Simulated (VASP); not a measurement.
# NaCa (Pm-3m) in VASP: relaxation of cell and atoms with r2SCAN

Aim: the relaxation of cell and atoms of NaCa with r2SCAN.

Program: VASP 6.6.1. These are calculated values, not measurements. Logs are shortened: lines on timing, memory, paths and dates and some standing lists are left out, and cuts for length are marked.

**1. The cell of the first run**

Symmetry: Pm-3m, No. 221, cubic system. The conventional cell has a = 4.360 Å, b = 4.360 Å, c = 4.360 Å, α = 90.00°, β = 90.00°, γ = 90.00°. Ca (site symmetry m-3m) has 8 Na at 3.78 Å and 6 Ca at 4.36 Å within 5.0 Å. Within 5.0 Å of Na (site symmetry m-3m) lie 8 Ca at 3.78 Å and 6 Na at 4.36 Å.

**2. Relaxation of cell and atoms, r2SCAN**

Contents of POSCAR:

```
NaCa
1.0
    4.3600000000      0.0000000000      0.0000000000
    0.0000000000      4.3600000000      0.0000000000
    0.0000000000      0.0000000000      4.3600000000
Ca Na
1 1
Direct
    0.0000000000      0.0000000000      0.0000000000
    0.5000000000      0.5000000000      0.5000000000
```

Contents of INCAR.step1:

```
SYSTEM = NaCa
ALGO = Normal
EDIFF = 1E-4
ENCUT = 600
GGA = PE
ISMEAR = -1
LASPH = .True.
LCHARG = .False.
LREAL = .False.
LWAVE = .True.
NELM = 100
PREC = Accurate
SIGMA = 0.05
```

Contents of INCAR.step2:

```
SYSTEM = NaCa
ALGO = Normal
EDIFF = 1E-6
EDIFFG = -0.03
ENCUT = 600
IBRION = 2
ISIF = 3
ISMEAR = -1
ISTART = 1
LASPH = .True.
LCHARG = .False.
LMIXTAU = .True.
LREAL = .False.
LWAVE = .False.
METAGGA = R2SCAN
NELM = 100
NSW = 80
PREC = Accurate
SIGMA = 0.05
```

Contents of KPOINTS:

```
k-points
0
Gamma
  10 10 10
  0 0 0
```

Potentials or basis: VASP PAW PBE potentials, release 64 (Ca_sv, Na_pv).

Started as:

```console
cat potpaw_PBE.64/Ca_sv/POTCAR potpaw_PBE.64/Na_pv/POTCAR > POTCAR
cp INCAR.step1 INCAR
mpirun -np 1 vasp_std > vasp.out
cp INCAR.step2 INCAR
mpirun -np 1 vasp_std > vasp.out
```

OUTCAR:

```text
SYSTEM = NaCa
   EDIFF = 1E-6
   EDIFFG = -0.03
   ENCUT = 600
   IBRION = 2
   ISIF = 3
   ISMEAR = -1
   ISTART = 1
   LASPH = .True.
   LREAL = .False.
   METAGGA = R2SCAN
   NELM = 100
   NSW = 80
   PREC = Accurate

 ion  position               nearest neighbor table
   1  0.000  0.000  0.000-
   2  0.500  0.500  0.500-

  LATTYP: Found a simple cubic cell.
 ALAT       =     4.3600000000

  Lattice vectors:

 A1 = (   4.3600000000,   0.0000000000,   0.0000000000)
 A2 = (   0.0000000000,   4.3600000000,   0.0000000000)
 A3 = (   0.0000000000,   0.0000000000,   4.3600000000)

Analysis of symmetry for initial positions (statically):
=====================================================================
 Subroutine PRICEL returns:
 Original cell was already a primitive cell.

 Routine SETGRP: Setting up the symmetry group for a
 simple cubic supercell.

 Subroutine GETGRP returns: Found 48 space group operations
 (whereof 48 operations were pure point group operations)
 out of a pool of 48 trial point group operations.

The static configuration has the point symmetry O_h .

Analysis of symmetry for dynamics (positions and initial velocities):
=====================================================================
 Subroutine PRICEL returns:
 Original cell was already a primitive cell.

 Routine SETGRP: Setting up the symmetry group for a
 simple cubic supercell.

 Subroutine GETGRP returns: Found 48 space group operations
 (whereof 48 operations were pure point group operations)
 out of a pool of 48 trial point group operations.

The dynamic configuration has the point symmetry O_h .

 Subroutine INISYM returns: Found 48 space group operations
 (whereof 48 operations are pure point group operations),
 and found     1 'primitive' translations

----------------------------------------------------------------------------------------

                                     Primitive cell

  volume of cell :      82.8819

  direct lattice vectors                    reciprocal lattice vectors
     4.360000000  0.000000000  0.000000000     0.229357798  0.000000000  0.000000000
     0.000000000  4.360000000  0.000000000     0.000000000  0.229357798  0.000000000
     0.000000000  0.000000000  4.360000000     0.000000000  0.000000000  0.229357798

  length of vectors
     4.360000000  4.360000000  4.360000000     0.229357798  0.229357798  0.229357798

  position of ions in fractional coordinates (direct lattice)
     0.000000000  0.000000000  0.000000000
     0.500000000  0.500000000  0.500000000

  ion indices of the primitive-cell ions
   primitive index   ion index
                 1           1
                 2           2

----------------------------------------------------------------------------------------

 KPOINTS: k-points

Automatic generation of k-mesh.
 Grid dimensions read from file:
 generate k-points for:   10   10   10

 Generating k-lattice:

  Cartesian coordinates                     Fractional coordinates (reciprocal lattice)
     0.022935780  0.000000000  0.000000000     0.100000000  0.000000000  0.000000000
     0.000000000  0.022935780  0.000000000     0.000000000  0.100000000  0.000000000
     0.000000000  0.000000000  0.022935780     0.000000000  0.000000000  0.100000000

  Length of vectors
     0.022935780  0.022935780  0.022935780

  Shift w.r.t. Gamma in fractional coordinates (k-lattice)
     0.000000000  0.000000000  0.000000000

 Subroutine IBZKPT returns following result:
 ===========================================

 Found     56 irreducible k-points:

 Following reciprocal coordinates:
            Coordinates               Weight
  0.000000  0.000000  0.000000      1.000000
  0.100000  0.000000  0.000000      6.000000
  0.200000  0.000000  0.000000      6.000000
  0.300000  0.000000  0.000000      6.000000
  0.400000  0.000000  0.000000      6.000000
  0.500000  0.000000  0.000000      3.000000
[... 16 lines left out ...]
  0.200000  0.100000  0.100000     24.000000
  0.300000  0.100000  0.100000     24.000000
 [... further k-points ...]
   k-points           NKPTS =     56   k-points in BZ     NKDIM =     56   number of bands    NBANDS=     12
   number of dos      NEDOS =    301   number of ions     NIONS =      2
   total plane-waves  NPLWV =  46656
   dimension x,y,z NGX =    36 NGY =   36 NGZ =   36
   dimension x,y,z NGXF=    72 NGYF=   72 NGZF=   72
   ions per type =               1   1
   NGX,Y,Z   is equivalent  to a cutoff of  13.73, 13.73, 13.73 a.u.
   NGXF,Y,Z  is equivalent  to a cutoff of  27.45, 27.45, 27.45 a.u.
 SYSTEM =  NaCa
   PREC   = accura    normal or accurate (medium, high low for compatibility)
   ISTART =      1    job   : 0-new  1-cont  2-samecut
   ICHARG =      0    charge: 1-file 2-atom 10-const
   ISPIN  =      1    spin polarized calculation?
   LNONCOLLINEAR =      F non collinear calculations
   LSORBIT =      F    spin-orbit coupling
   LASPH  =      T    aspherical Exc in radial PAW
   ENCUT  =  600.0 eV  44.10 Ry    6.64 a.u.   8.71  8.71  8.71*2*pi/ulx,y,z
   NELM   =    100;   NELMIN=  2; NELMDL=  0     # of ELM steps
   EDIFF  = 0.1E-05   stopping-criterion for ELM
   LREAL  =      F    real-space projection
   EDIFFG = -.3E-01   stopping-criterion for IOM
   NSW    =     80    number of steps for IOM
   IBRION =      2    ionic relax: 0-MD 1-quasi-New 2-CG
   NFREE  =      1    steps in history (QN), initial steepest desc. (CG)
   ISIF   =      3    stress and relaxation
   ISYM   =      2    0-nonsym 1-usesym 2-fastsym
   POTIM  = 0.5000    time-step for ionic-motion
   TEBEG  =    0.0;   TEEND  =   0.0 temperature during run
   PSTRESS=    0.0 pullay stress
   NELECT =      17.0000    total number of electrons
   NUPDOWN=      -1.0000    fix difference up-down
   EMIN   =  10.00;   EMAX   =-10.00  energy-range for DOS
   EFERMI =   0.00;   METHOD = LEGACY
   ISMEAR =    -1;   SIGMA  =   0.05  broadening in eV -4-tet -1-fermi 0-gaus
   EFERMI_NEDOS =   21; number of points for ismear=-14 and -15
   IALGO  =     38    algorithm
   IMIX   =      4    mixing-type and parameters
     AMIX     =   0.40;   BMIX     =  1.00
     AMIX_MAG =   1.60;   BMIX_MAG =  1.00
  volume/ion in A,a.u.               =      41.44       279.66
  Fermi-wavevector in a.u.,A,eV,Ry     =   0.965468  1.824470 12.682383  0.932129
  Thomas-Fermi vector in A             =   2.095187
   LORBIT       =      0    0 simple, 1 ext, 2 COOP (PROOUT), +10 PAW based schemes
   METAGGA = R2SCAN    functional components
   LHFCALC =     F    Hartree Fock is set to
   AEXX    =    0.0000 exact exchange contribution
   IVDW    =     0    specifies the selected vdW correction
   LEPSILON=     F    determine dielectric tensor
   LRPA    =     F    only Hartree local field effects (RPA)
 conjugate gradient relaxation of ions
 non-spin polarized calculation
  energy-cutoff  :      600.00
  volume of cell :       82.88
 maximum number of plane-waves:      2800
 NGX is ok and might be reduce to    36
   NGX = 17   NGY = 17   NGZ = 17

--------------------------------------- Ionic step        1  -------------------------------------------

 number of electron      17.0000013 magnetization

 Free energy of the ion-electron system (eV)
  ---------------------------------------------------
  ext. energy  EPLUGINS =         0.00000000
  ---------------------------------------------------
  free energy    TOTEN  =       -10.43571340 eV

  energy without entropy =      -10.42346615  energy(sigma->0) =      -10.42958977

------------------------ aborting loop because EDIFF is reached ----------------------------------------

  FORCE on cell =-STRESS in cart. coord.  units (eV):
  Direction    XX          YY          ZZ          XY          YZ          ZX
  --------------------------------------------------------------------------------------
  -------------------------------------------------------------------------------------
  Total       -0.2472111     -0.2472111     -0.2472111     -0.0000000     -0.0000000     -0.0000000
  in kB       -4.7788024     -4.7788024     -4.7788024     -0.0000000     -0.0000000     -0.0000000
  external PRESSURE =      -4.7788024 kB  Pullay stress =       0.0000000 kB
[... 93 lines left out ...]
  energy  without entropy=      -10.4287723262  energy(sigma->0) =      -10.43479783

--------------------------------------- Ionic step        4  -------------------------------------------

 number of electron      16.9999994 magnetization

 Free energy of the ion-electron system (eV)
  ---------------------------------------------------
  ext. energy  EPLUGINS =         0.00000000
  ---------------------------------------------------
  free energy    TOTEN  =       -10.44167932 eV

  energy without entropy =      -10.42973833  energy(sigma->0) =      -10.43570883

 E-fermi :   1.3194     XC(G=0):  -7.6784

 val. band max:        1.2580089236   @ k =   0.3000   0.1000   0.0000
 cond. band min:       1.3197910326   @ k =   0.4000   0.4000   0.0000
 fundamental gap:      0.0617821090
 Fermi energy:         1.3193580800

 k-point     1 :       0.0000    0.0000    0.0000
  band No.  band energies     occupation
      1     -43.1051      2.00000
      2     -24.1216      2.00000
      3     -24.1216      2.00000
      4     -24.1216      2.00000
      5     -23.1752      2.00000
      6     -23.1752      2.00000
      7     -23.1752      2.00000
      8      -2.7235      2.00000
      9       2.2821      0.00000
     10       2.2821      0.00000
     11       4.5076      0.00000
     12       4.5076      0.00000
[... 331 lines left out ...]
 k-point    24 :       0.3000    0.1000    0.1000
  band No.  band energies     occupation
      1     -43.1040      2.00000
      2     -24.1244      2.00000
      3     -24.1213      2.00000
      4     -24.1213      2.00000
      5     -23.1938      2.00000
      6     -23.1767      2.00000
      7     -23.1766      2.00000
      8      -1.7036      2.00000
      9       1.3215      0.97839
     10       2.5382      0.00000
     11       3.6850      0.00000
     12       3.6980      0.00000

 [... further k-points ...]

------------------------ aborting loop because EDIFF is reached ----------------------------------------

  FORCE on cell =-STRESS in cart. coord.  units (eV):
  Direction    XX          YY          ZZ          XY          YZ          ZX
  --------------------------------------------------------------------------------------
  -------------------------------------------------------------------------------------
  Total        0.0092788      0.0092788      0.0092788      0.0000000     -0.0000000      0.0000000
  in kB        0.1884487      0.1884487      0.1884487      0.0000000     -0.0000000      0.0000000
  external PRESSURE =       0.1884487 kB  Pullay stress =       0.0000000 kB
[... 17 lines left out ...]
  FREE ENERGIE OF THE ION-ELECTRON SYSTEM (eV)
  ---------------------------------------------------
  free  energy   TOTEN  =       -10.4416793202 eV

  energy  without entropy=      -10.4297383309  energy(sigma->0) =      -10.43570883

 reached required accuracy - stopping structural energy minimisation
```

Wall time 5.1 min (1 thread of Intel Xeon 6975P-C (Granite Rapids), shared host); peak memory 0.27 GiB.

What came out:

```yaml
Free_energy: -10.4417 eV
Relaxed_volume: 39.44 Å³/atom
Relaxed_cell: a = 4.289 Å, b = 4.289 Å, c = 4.289 Å, α = 90.00°, β = 90.00°, γ = 90.00°
Space_group_after_relaxing_to_0.1_Å: Pm-3m (No. 221)
Energy_gained_by_relaxing: 3.0 meV/atom
Ionic_steps: 4
Pressure_after_relaxing: 0.0 GPa
Band_gap_on_the_k_mesh: zero (an odd number of electrons rules out a gap without spin polarisation)
```

The path:
```tsv
step	energy change (eV)	largest force (eV/Å)	pressure (GPa)	volume (Å³)
1	0.0000	0.0000	-0.48	82.88
2	-0.0038	0.0000	-0.29	81.41
3	-0.0051	0.0000	-0.25	80.56
4	-0.0060	0.0000	0.02	78.89
```

Final structure:
```
Ca Na
1.0
     4.28881    0.00000    0.00000
     0.00000    4.28881    0.00000
     0.00000    0.00000    4.28881
Ca Na
1 1
Direct
  0.00000 0.00000 0.00000
  0.50000 0.50000 0.50000
```

Levels at points of the mesh, in eV from the Fermi level:
| k point | band 5 | band 6 | band 7 | band 8 | band 9 | band 10 | band 11 | band 12 |
| --- | --- | --- | --- | --- | --- | --- | --- | --- |
| (0.00, 0.00, 0.00) | -24.49 | -24.49 | -24.49 | -4.04 | 0.96 | 0.96 | 3.19 | 3.19 |
| (0.50, 0.00, 0.00) | -24.52 | -24.49 | -24.49 | -2.00 | -1.63 | 1.49 | 2.30 | 2.30 |
| (0.50, 0.50, 0.00) | -24.52 | -24.52 | -24.49 | -0.35 | 0.11 | 0.18 | 0.18 | 2.51 |
| (0.50, 0.50, 0.50) | -24.52 | -24.52 | -24.52 | 0.45 | 0.45 | 0.45 | 2.21 | 2.21 |

Caveat: the PAW data sets were made with another functional, which shifts forces and pressure a little.

The gap in the log of VASP goes by the Fermi energy; the results here count the filled bands.